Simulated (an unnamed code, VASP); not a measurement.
## Te2MoPtS2 (1T-PtS2 under 2H-MoTe2, AC) in two plane-wave programs

Wanted: the spread between two codes on one cell, functional and k mesh. Of the first pair: The structure shown is the start of the unnamed-code relaxation below; VASP solves that cell, so the two are compared at the walk's first step.

Main program and level: unnamed code; plane waves, with VASP 6.6.1 beside it; PBE with D3(BJ).

### 1. Starting point

The cell holds 6 atoms: 2 S, 1 Pt, 2 Te and 1 Mo. Its edges and angles: a = 3.560 Å, b = 3.560 Å, c = 48.838 Å, α = 90.0°, β = 90.0°, γ = 120.0°. Vacuum lies along c.

Structure file:

```cif
data_structure
_symmetry_space_group_name_H-M 'P 1'
_symmetry_Int_Tables_number 1
_cell_length_a 3.5600
_cell_length_b 3.5600
_cell_length_c 48.8382
_cell_angle_alpha 90.000
_cell_angle_beta 90.000
_cell_angle_gamma 120.000
_cell_volume 536.03
loop_
_atom_site_label
_atom_site_type_symbol
_atom_site_fract_x
_atom_site_fract_y
_atom_site_fract_z
_atom_site_occupancy
S1 S 0.66667 0.33333 0.40849 1
S2 S 0.33333 0.66667 0.44973 1
Pt3 Pt 0.00000 0.00000 0.42911 1
Te4 Te 0.00000 0.00000 0.51423 1
Te5 Te 0.00000 0.00000 0.59151 1
Mo6 Mo 0.66667 0.33333 0.55287 1
```

### 2. The unnamed code: relaxation, PBE with D3(BJ)

The unnamed code runs on its default PAW (the set named soft_2) files.

The two programs are compared at the cell with which this relaxation starts, whose forces are those of its first step.

Input file input.yaml:

```yaml
crystal:
  lattice:
    - [3.56, 0.0, 0.0]
    - [-1.78, 3.0830504375, 0.0]
    - [0.0, 0.0, 48.8381890223]
  atoms:
    - { symbol: S, position: [0.6666666667, 0.3333333333, 0.4084918053] }
    - { symbol: Pt, position: [0.0, 0.0, 0.4291117999] }
    - { symbol: S, position: [0.3333333333, 0.6666666667, 0.4497317946] }
    - { symbol: Te, position: [0.0, 0.0, 0.5142305006] }
    - { symbol: Mo, position: [0.6666666667, 0.3333333333, 0.5528693477] }
    - { symbol: Te, position: [0.0, 0.0, 0.5915081947] }
  periodic: [true, true, false]
kpoints:
  mp_grid: { grid: [12, 12, 1] }
hamiltonian:
  xc: pbe
  dispersion: d3bj
scf:
  occupations: { method: fermi_dirac, width: 0.05 }
  convergence: { dr2_threshold: 1.0e-09 }
relax:
  f_tol: 0.004
  max_steps: 90
  cell: {}
output:
  write_potential: true
  write_density: true
  volumetric_format: npy
```

Command:

```console
$ dft run input.yaml --threads 2 --pin off --max-ram 3072MiB --backend cpu --events-out ev --progress --plain --runs-dir out
```

Numbers of over 12 decimals in the logs are rounded to 6 here.

Output:

```text
Warning: relax.cell: scf.convergence.dr2_threshold = 1e-9 eV is looser than the 1.67291685436e-10 eV advised for a relaxation that steers and ends on the stress (1e-10 eV for each atom of the cell: 6, times the square of relax.cell.stress_2d_tol = 0.05 N/m over 18.9 Å (the atoms' height at the walk's start and 5 Å past either face), 2.640e-2 GPa, over a crystal's default 0.05). What an SCF threshold leaves in a stress goes as its square root, and in the free energy as the threshold itself, and one threshold admits the most on a small cell: [figures from the program's tests cut] Set scf.convergence.dr2_threshold to 1.67291685436e-10 eV or tighter. [rest of the remark cut]
Engine: dft, x86_64-unknown-linux-gnu
Pseudopotentials: kind: paw
Pseudopotential: S, paw, valence charge 6, recommended cutoff 420 eV (normal), S.paw
Pseudopotential: Pt, paw, valence charge 18, recommended cutoff 420 eV (normal), Pt.paw
Pseudopotential: Te, paw, valence charge 16, recommended cutoff 420 eV (normal), Te.paw
Pseudopotential: Mo, paw, valence charge 14, recommended cutoff 420 eV (normal), Mo.paw
Functional definition: PBE
  parameter kappa = 0.804
  parameter beta = 0.066725
  exchange = pbe_x(kappa = kappa, mu = beta*pi^2/3)
  correlation = pbe_c(beta = beta)
Crystal: 6 atoms, lattice volume = 536.031 Å³
Basis set: ecut = 420 eV, 10369 PW (Γ), exchange–correlation on 48×48×720 points (8 copies of the dense FFT grid, shifted against one another)
Bands: 46, of which v1, the nominal top of the filled ones, is band 38 counted from 1 (37 counted from 0)
Symmetry: 6 space group operations
Space group: P3m1 (ITA 156), of the structure as read, at distance tolerance 8.1e-5 Å
k-points: 19 of 144 (time reversal used)
Non-local potential: S, projectors of the file, l = 0: 2, l = 1: 2, l = 2: 2
Non-local potential: Pt, projectors of the file, l = 0: 3, l = 1: 2, l = 2: 2, l = 3: 1
Non-local potential: Te, projectors of the file, l = 0: 2, l = 1: 2, l = 2: 2, l = 3: 2
Non-local potential: Mo, projectors of the file, l = 0: 3, l = 1: 2, l = 2: 2, l = 3: 1
PAW form: soft (Blöchl's): semilocal exchange-correlation on the pseudo side does not see the compensation charge
PAW one-centre angular grid: S, 110 points (default); XC on 64 Gauss nodes
PAW one-centre angular grid: Pt, 590 points (default); XC on 64 Gauss nodes
PAW one-centre angular grid: Te, 590 points (default); XC on 64 Gauss nodes
PAW one-centre angular grid: Mo, 590 points (default); XC on 64 Gauss nodes
Initial density: superposition of atomic densities (neutral atoms: chi_scale 0, normalization atom), corrected by the library's trained network
Initial wavefunctions: pseudopotential atomic-orbital guess
Functional: x = pbe(κ = 0.804, μ = 0.219515), c = pbe(β = 0.066725)
SCF iter   1: F=—  HF=-33246.531505 eV  |F-HF|=—  |Δ(HF+E_count)|=         —  Δρ=2.43e-3  dr2=3.37e-1  ethr=1.77e-3  ⟨swp⟩=20.6  Hψ=6757  notcnv=0
preconditioner: auto → Resta (q_TF=auto, 1.970 Å⁻¹)  ε∞=2.5  [insulator: Δε(μ)=0.967 eV  Ē_g=8.183 eV  σ=0.050 eV  W_gap=1.00  n_scr=30 (ndim 8)  ℏωp=10.1 eV  f_vac=0.739  D(μ)=0.00/eV (n_scr^D=0)  ε∞_Penn≈2.5  vacuum switching on, ρ_ref=4.9e-3 e/Å³]
SCF iter   2: F=—  HF=-33246.600129 eV  |F-HF|=—  |Δ(HF+E_count)|=   6.86e-2  Δρ=4.50e-3  dr2=2.82e0  ethr=4.44e-4  ⟨swp⟩=4.8  Hψ=1619  notcnv=0  defer=22  recentre
preconditioner: auto → LDOS  [metal: Δε(μ)=0.087 eV  Ē_g=8.415 eV  σ=0.050 eV  W_gap=0.38  n_scr=30 (ndim 8)  ℏωp=10.1 eV  f_vac=0.739  D(μ)=2.41/eV (n_scr^D=14)  β→1.0]
SCF iter   3: F=—  HF=-33246.517509 eV  |F-HF|=—  |Δ(HF+E_count)|=   8.26e-2  Δρ=1.66e-3  dr2=1.58e-1  ethr=4.44e-4  ⟨swp⟩=4.0  Hψ=1478  notcnv=0  defer=29
SCF iter   4: F=—  HF=-33246.509904 eV  |F-HF|=—  |Δ(HF+E_count)|=   7.60e-3  Δρ=9.30e-4  dr2=6.98e-2  ethr=2.08e-4  ⟨swp⟩=3.2  Hψ=1303  notcnv=0  defer=23
SCF iter   5: F=—  HF=-33246.506260 eV  |F-HF|=—  |Δ(HF+E_count)|=   3.64e-3  Δρ=5.56e-4  dr2=6.42e-3  ethr=9.19e-5  ⟨swp⟩=3.1  Hψ=1200  notcnv=0  defer=23
SCF iter   6: F=—  HF=-33246.506064 eV  |F-HF|=—  |Δ(HF+E_count)|=   1.96e-4  Δρ=2.66e-4  dr2=7.39e-4  ethr=8.44e-6  ⟨swp⟩=2.9  Hψ=1352  notcnv=0  defer=23
SCF iter   7: F=—  HF=-33246.506524 eV  |F-HF|=—  |Δ(HF+E_count)|=   4.60e-4  Δρ=3.61e-4  dr2=1.68e-3  ethr=9.72e-7  ⟨swp⟩=3.1  Hψ=1862  notcnv=0  defer=23  recentre
[...]
Initial wavefunctions: pseudopotential atomic-orbital guess (no wavefunctions were taken with the density)
iter 1 solved again at ethr=9.97e-8 eV; its pass at ethr=3.10e-3 eV (dr2=7.58e-5 eV) is discarded
SCF iter   1: F=—  HF=-33247.321165 eV  |F-HF|=—  |Δ(HF+E_count)|=         —  Δρ=1.52e-5  dr2=1.87e-7  ethr=9.97e-8  ⟨swp⟩=6.2  Hψ=10306  notcnv=0
preconditioner: auto → Resta (q_TF=auto, 1.976 Å⁻¹)  ε∞=2.6  [insulator: Δε(μ)=0.593 eV  Ē_g=8.030 eV  σ=0.050 eV  W_gap=0.99  n_scr=30 (ndim 8)  ℏωp=10.2 eV  f_vac=0.736  D(μ)=0.01/eV (n_scr^D=0)  ε∞_Penn≈2.6  vacuum switching on, ρ_ref=4.7e-3 e/Å³]
SCF iter   2: F=—  HF=-33247.321185 eV  |F-HF|=—  |Δ(HF+E_count)|=   1.99e-5  Δρ=7.57e-6  dr2=4.75e-8  ethr=2.45e-10  ⟨swp⟩=4.6  Hψ=2623  notcnv=0
SCF iter   3: F=—  HF=-33247.321185 eV  |F-HF|=—  |Δ(HF+E_count)|=   5.21e-8  Δρ=2.05e-6  dr2=1.69e-7  ethr=6.26e-11  ⟨swp⟩=2.9  Hψ=1806  notcnv=0  recentre
SCF iter   4: F=—  HF=-33247.321185 eV  |F-HF|=—  |Δ(HF+E_count)|=   1.12e-8  Δρ=9.21e-7  dr2=1.30e-8  ethr=6.26e-11  ⟨swp⟩=2.8  Hψ=1293  notcnv=0
SCF iter   5: F=—  HF=-33247.321185 eV  |F-HF|=—  |Δ(HF+E_count)|=  5.09e-11  Δρ=4.41e-7  dr2=2.01e-9  ethr=1.72e-11  ⟨swp⟩=2.6  Hψ=1345  notcnv=0
SCF iter   6: F=-33247.321185 eV  HF=-33247.321185 eV  |F-HF|=5.75e-10  |Δ(HF+E_count)|=  2.62e-10  Δρ=2.17e-7  dr2=3.24e-10  ethr=1.32e-12  ⟨swp⟩=17.3  Hψ=6929  notcnv=0
SCF 9 converged in 6 iterations: F = -33247.321185 eV  dr2 = 3.24e-10
relax step   9: F+E_penalty+E_count = -33247.32118458 eV  Δ(F+E_penalty+E_count) = +4.815e-4 eV  max|allowed force component| = 8.930e-5 eV/Å  Δτ_max = 0.0000 Å  P = -0.002 N/m  Ω = 526.159 Å³  fix = [c, alpha, beta]  reactions: c -0.000 N/m  stress off target by 1.95e-3 N/m on what of the cell is left free  SCF on the basis re-selected at this cell (its energy is not comparable with the rows above)  (6 SCF iters)
basis re-selected at this cell: Δ(F+E_penalty+E_count) = +4.815e-4 eV, ΔP = -0.002 N/m vs the last step (what re-selecting the basis moved, of the pressure what is left beyond the Pulay correction that the steps carried, after the strain that the cell walked since its last selection, with what the two solves' SCF thresholds leave and, on support functions, any second-order correction that the steps lacked; it is no m [...]
WARN: The output density's exchange-correlation potential varies sharply where the density is thin. Do not read a vacuum level from v_tot or v_xc, or from such a field of the output density. On a cell that repeats whose density bears no net charge and no dipole along the vacuum's axis use v_es (v_loc + v_h of the components); under efield.dipole_correction with no amplitude use v_es + v_field, which holds any externa [...]
SCF converged after 6 iterations
Free energy (F): -33247.321185 eV
Harris-Foulkes:  -33247.321185 eV  (|F-HF|=5.75e-10)
Internal energy: -33247.320990 eV  (E = F + TS)
E sigma→0 (E₀):  -33247.321087 eV
Entropy (-TS):   -0.000194 eV (-0.032 meV/atom)
Fermi energy:    -4.730012 eV
--- Per-component energies (eV) ---
  E_band       = -2172.299089
  E_kinetic    = 1654.791413
  E_local      = -417207.713084  (includes V_loc(G=0)·N_el)
  E_nonlocal   = -221.019779
  E_hartree    = 207860.258312
  E_xc         = -888.739123
  E_vxc        = -915.982462  (∫ρ·V_xc dr)
  E_paw        = -23180.866718  (= ΣΔE_a)
  E_vpaw       = -1202.888542  (= ΣTr[D̂ρ^β])
  E_aug_tail   = -0.000101  (compensation charges beyond the density's cutoff)
  E_ewald      = 198738.393839
  E_disp       = -2.425749  (pairwise vdW)
  E_smearing   = -0.000194  (= −TS)
  E_closure    = 0.000000  (closes the sum)
  Σ components = -33247.321185   (vs F -33247.321185, Δ=0.00e0)
--- Forces (eV/Å), atoms counted from 1 ---
  atom   1  S     -0.00000000     0.00000000    -0.00008623
  atom   2  Pt     0.00000000    -0.00000000     0.00004857
  atom   3  S     -0.00000000    -0.00000000     0.00008897
  atom   4  Te     0.00000000     0.00000000    -0.00006363
  atom   5  Mo     0.00000000     0.00000000    -0.00002722
  atom   6  Te     0.00000000    -0.00000000     0.00003760
  max |Σ_I F_I| component: 1.94e-6 eV/Å
--- 2D stress c σ (N/m, compression-positive) ---
       -0.001949       0.000000       0.000000
        0.000000      -0.001949       0.000000
        0.000000       0.000000      -0.000000
  P = ½ c Tr σ = -0.0019 N/m
--- Band table (eV; the first three rows and the last of 19) ---
  k-point 0: bands = [... 34 lower, -6.1362, -5.8687, -5.8687, -5.1635, -3.0008, -3.0008, -1.8871, -1.8871, ... 4 higher]
  k-point 1: bands = [... 34 lower, -6.2338, -5.9965, -5.7104, -5.1343, -3.4212, -3.1211, -2.2738, -2.1241, ... 4 higher]
  k-point 2: bands = [... 34 lower, -6.2999, -6.2955, -5.7120, -5.3018, -4.0965, -3.3471, -2.9516, -2.6887, ... 4 higher]
  k-point 18: bands = [... 34 lower, -6.9625, -6.8984, -6.7263, -5.0008, -4.1429, -4.1095, -3.8540, -2.9988, ... 4 higher]
  the weakly bound empty levels are not read free of the cell's end (no_gap_told)
--- Relaxed structure (8 steps of the walk, 8 accepted, 1 SCFs on fresh bases) ---
  F+E_penalty+E_count = -33247.32118458 eV   max|allowed force component| = 8.930e-5 eV/Å   (the final SCF, on the basis selected at the relaxed cell)
  cell:  # Å, volume = 526.1594 Å³
    - [3.527066, -1.218810854541219e-18, 0]
    - [-1.763533, 3.054529, 0]
    - [0, 0, 48.8381890223]
  atoms:
    - { symbol: S, position: [0.666667, 0.333333, 0.403537] }
    - { symbol: Pt, position: [-2.778483692092728e-17, -1.2335811384544111e-17, 0.429169] }
    - { symbol: S, position: [0.333333, 0.666667, 0.454729] }
    - { symbol: Te, position: [-2.858867316661423e-17, -1.233581138454445e-17, 0.515871] }
    - { symbol: Mo, position: [0.666667, 0.333333, 0.552806] }
    - { symbol: Te, position: [-2.6903680529746648e-17, -1.233581138454445e-17, 0.589830] }
```

Run time: 10 min. Hardware: 2 threads of Intel Xeon at 2.50GHz (Skylake/Cascade Lake), shared host; peak memory 0.97 GiB.

### 3. VASP: single point, PBE with D3(BJ), start cell, pair 1

The same cell, functional, mesh and smearing now go to VASP, with its own data sets.

Lines of VASP's logs that name or quote its potential files are left out.

Input file INCAR:

```
SYSTEM = Te2MoPtS2
PREC = Accurate
ENCUT = 400
EDIFF = 1E-06
NELM = 120
ISMEAR = -1
SIGMA = 0.05
LREAL = .FALSE.
ALGO = Normal
GGA = PE
IVDW = 12
NBANDS = 30
LASPH = .TRUE.
LORBIT = 11
LWAVE = .FALSE.
LCHARG = .FALSE.
ISIF = 2
LDIPOL = .TRUE.
IDIPOL = 3
DIPOL = 0.5 0.5 0.491
LVHAR = .TRUE.
GGA_COMPAT = .FALSE.
EFERMI = MIDGAP
NELMDL = -8
KPAR = 2
```

Input file POSCAR:

```
Te2MoPtS2
1.0
    3.5600000000      0.0000000000      0.0000000000
   -1.7800000000      3.0830500000      0.0000000000
    0.0000000000      0.0000000000     48.8381890000
S Pt Te Mo
2 1 2 1
Direct
    0.6666666667      0.3333333333      0.4084918055
    0.3333333333      0.6666666667      0.4497317867
    0.0000000000      0.0000000000      0.4291117961
    0.0000000000      0.0000000000      0.5142304929
    0.0000000000      0.0000000000      0.5915081945
    0.6666666667      0.3333333333      0.5528693539
```

Input file KPOINTS:

```
Automatic mesh
0
Gamma
12 12 1
0 0 0
```

The projector-augmented-wave data sets are S, Pt, Te and Mo_sv (PBE family, release 64).

Command:

```console
$ mpirun -np 2 vasp_std
```

Output:

```text
[banner, memory and clock lines left out]
running    2 mpi-ranks, on    1 nodes
 distrk:  each k-point on    1 cores,    2 groups
 distr:  one band on    1 cores,    1 groups

 POSCAR found type information on POSCAR S PtTeMo
 POSCAR found :  4 types and       6 ions
 LDA part: xc-table for (Slater+PW92), standard interpolation
 POSCAR, INCAR and KPOINTS ok, starting setup
 FFT: planning ... GRIDC
 FFT: planning ... GRID_SOFT
 FFT: planning ... GRID
 WAVECAR not read
 entering main loop
       N       E                     dE             d eps       ncg     rms          rms(c)
DAV:   1     0.323895932002E+03    0.32390E+03   -0.17559E+04  1444   0.965E+02
DAV:   2     0.552575900079E+01   -0.31837E+03   -0.30721E+03  1600   0.215E+02
DAV:   3    -0.334456235703E+02   -0.38971E+02   -0.38031E+02  1456   0.746E+01
DAV:   4    -0.348412977928E+02   -0.13957E+01   -0.13675E+01  1578   0.147E+01
DAV:   5    -0.348786332445E+02   -0.37335E-01   -0.37089E-01  1484   0.243E+00
DAV:   6    -0.348797116249E+02   -0.10784E-02   -0.10779E-02  1592   0.409E-01
DAV:   7    -0.348797428754E+02   -0.31250E-04   -0.31248E-04  1584   0.658E-02
DAV:   8    -0.348797432996E+02   -0.42417E-06   -0.42400E-06  1216   0.680E-03    0.268E+01
DAV:   9    -0.331993794504E+02    0.16804E+01   -0.10907E+01  1188   0.245E+01    0.158E+01
DAV:  10    -0.334447488323E+02   -0.24537E+00   -0.51817E+00  1214   0.171E+01    0.916E+00
DAV:  11    -0.329377473804E+02    0.50700E+00   -0.35675E+00  1182   0.111E+01    0.438E+00
DAV:  12    -0.326456333220E+02    0.29211E+00   -0.47742E-01  1236   0.699E+00    0.107E+00
DAV:  13    -0.326470486512E+02   -0.14153E-02   -0.12581E-01  1326   0.189E+00    0.579E-01
DAV:  14    -0.326439488029E+02    0.30998E-02   -0.16232E-02  1232   0.842E-01    0.412E-01
[...]
DAV:  24    -0.326424328163E+02   -0.18783E-04   -0.13758E-06   966   0.381E-03    0.390E-03
DAV:  25    -0.326424564061E+02   -0.23590E-04   -0.22796E-06   902   0.337E-03    0.229E-03
DAV:  26    -0.326424656756E+02   -0.92695E-05   -0.23297E-07   818   0.190E-03    0.157E-03
DAV:  27    -0.326424731678E+02   -0.74921E-05   -0.11179E-07   696   0.131E-03    0.772E-04
DAV:  28    -0.326424782412E+02   -0.50734E-05   -0.13900E-07   776   0.908E-04    0.913E-04
DAV:  29    -0.326424811073E+02   -0.28661E-05   -0.40208E-08   654   0.738E-04    0.771E-04
DAV:  30    -0.326424836257E+02   -0.25185E-05   -0.78700E-08   702   0.592E-04    0.359E-04
DAV:  31    -0.326424840372E+02   -0.41149E-06   -0.12378E-08   576   0.403E-04
   1 F= -.35024600E+02 E0= -.35024246E+02  d E =-.707761E-03
```

OUTCAR, selected parts (step 3):

```text
ion  position               nearest neighbor table
   1  0.667  0.333  0.408-   3 2.29   3 2.29   3 2.29
   2  0.333  0.667  0.450-   3 2.29   3 2.29   3 2.29
   3  0.000  0.000  0.429-   2 2.29   1 2.29   2 2.29   1 2.29   2 2.29   1 2.29
   4  0.000  0.000  0.514-   6 2.79   6 2.79   6 2.79
   5  0.000  0.000  0.592-   6 2.79   6 2.79   6 2.79
   6  0.667  0.333  0.553-   5 2.79   5 2.79   5 2.79   4 2.79   4 2.79   4 2.79

  LATTYP: Found a hexagonal cell.
 ALAT       =     3.5600000000
 C/A-ratio  =    13.7185924157

 Subroutine GETGRP returns: Found  6 space group operations
 (whereof  6 operations were pure point group operations)

The static configuration has the point symmetry C_3v.

 Found     19 irreducible k-points:

   k-points           NKPTS =     19   k-points in BZ     NKDIM =     19   number of bands    NBANDS=     30

   dimension x,y,z NGX =    24 NGY =   24 NGZ =  320
   dimension x,y,z NGXF=    48 NGYF=   48 NGZF=  640

   ENCUT  =  400.0 eV  29.40 Ry    5.42 a.u.   5.81  5.81 79.64*2*pi/ulx,y,z

   NELECT =      48.0000    total number of electrons

 k-points in reciprocal lattice and weights: Automatic mesh
   0.00000000  0.00000000  0.00000000       0.007
   0.08333333  0.00000000  0.00000000       0.042
   0.16666667  0.00000000  0.00000000       0.042
   0.25000000 -0.00000000  0.00000000       0.042
   0.33333333  0.00000000  0.00000000       0.042
   0.41666667 -0.00000000  0.00000000       0.042
   0.50000000 -0.00000000  0.00000000       0.021
   0.08333333  0.08333333  0.00000000       0.042
   0.16666667  0.08333333  0.00000000       0.083
[...]
0.33333333  0.25000000  0.00000000       0.083
   0.33333333  0.33333333  0.00000000       0.014

 dipolmoment           0.000000      0.000000     -0.002804 electrons x Angstroem

 average (electrostatic) potential at core
       1 -94.5974       2 -94.6427       3 -77.8379       4 -95.9386       5 -95.9276
       6 -83.3071

 E-fermi :  -1.5328

 k-point     1 :       0.0000    0.0000    0.0000
  band No.  band energies     occupation
    ...
     20      -3.1396      2.00000
     21      -3.0932      2.00000
     22      -2.4618      2.00000
     23      -2.4618      2.00000
     24      -2.1693      1.99999
     25       0.6300      0.00000
     26       0.6300      0.00000
     27       1.1755      0.00000
     28       1.1755      0.00000
     29       1.3566      0.00000
    ...

 k-point     2 :       0.0833    0.0000    0.0000
  band No.  band energies     occupation
    ...
     20      -3.0688      2.00000
     21      -3.0654      2.00000
     22      -2.5836      2.00000
     23      -2.4332      2.00000
     24      -2.1330      1.99999
     25       0.0837      0.00000
     26       0.4438      0.00000
     27       0.7855      0.00000
     28       0.8509      0.00000
     29       1.1688      0.00000
    ...

 k-point     3 :       0.1667    0.0000    0.0000
  band No.  band energies     occupation
    ...
     20      -3.2078      2.00000
     21      -2.8840      2.00000
     22      -2.8566      2.00000
     23      -2.5265      2.00000
     24      -2.2087      2.00000
     25      -0.8324      0.00000
     26       0.0587      0.00000
     27       0.1349      0.00000
     28       0.3269      0.00000
     29       0.7377      0.00000
    ...

 Edisp (eV)   -2.38212

  Total       4.37875     4.37875     1.87228     0.00000     0.00000     0.00000
  in kB      13.08793    13.08792     5.59618     0.00000     0.00000     0.00000
  external pressure =       10.59 kB  Pullay stress =        0.00 kB

  energy-cutoff  :      400.00
  volume of cell :      536.03
      direct lattice vectors                 reciprocal lattice vectors
     3.560000000  0.000000000  0.000000000     0.280898876  0.162177065  0.000000000
    -1.780000000  3.083050000  0.000000000     0.000000000  0.324354130  0.000000000
     0.000000000  0.000000000 48.838189000     0.000000000  0.000000000  0.020475780

 POSITION                                       TOTAL-FORCE (eV/Angst)
 -----------------------------------------------------------------------------------
      1.78000      1.02768     19.95000        -0.000000      0.000000     -3.146970
     -0.00000      2.05537     21.96409         0.000000      0.000000      3.147747
      0.00000      0.00000     20.95704         0.000000      0.000000      0.036043
      0.00000      0.00000     25.11409         0.000000      0.000000      1.086694
      0.00000      0.00000     28.88819         0.000000      0.000000     -1.090775
      1.78000      1.02768     27.00114        -0.000000     -0.000000     -0.032740
 -----------------------------------------------------------------------------------
    total drift:                               -0.000000     -0.000007      0.000751

  FREE ENERGIE OF THE ION-ELECTRON SYSTEM (eV)
  ---------------------------------------------------
  free  energy   TOTEN  =       -35.0245995457 eV

  energy  without entropy=      -35.0238917851  energy(sigma->0) =      -35.02424567

 vacuum level on the upper side and lower side of the slab         3.029         3.077

 total charge
# of ion       s       p       d       tot
------------------------------------------
    1        1.356   2.353   0.000   3.709
    2        1.360   2.347   0.000   3.708
    3        0.773   0.984   8.110   9.867
    4        1.388   1.944   0.053   3.385
    5        1.385   1.947   0.051   3.383
    6        2.237   6.125   3.885  12.247
--------------------------------------------------
tot          8.499  15.701  12.099  36.299

[... 3 further parts left out ...]
```

This run has no spin polarisation, so a moment on Mo, if there is one, isn't seen.

(Part 1 of 2 ends here.)

[Lines on the potential files, build, host, timing and source positions are cut from VASP's logs without a mark.]

[Logs are printed without paths, hosts, clocks, repeated set-up lines and the standing remarks that a program may print on its own settings, such as how far it seeks lower states.]

[Hosts, paths, dates, database ids (printed as entryN), source tags and the programs' standing remarks are cut or masked in the printed files.]

[VASP runs that did not converge can be left out without a line of their own.]
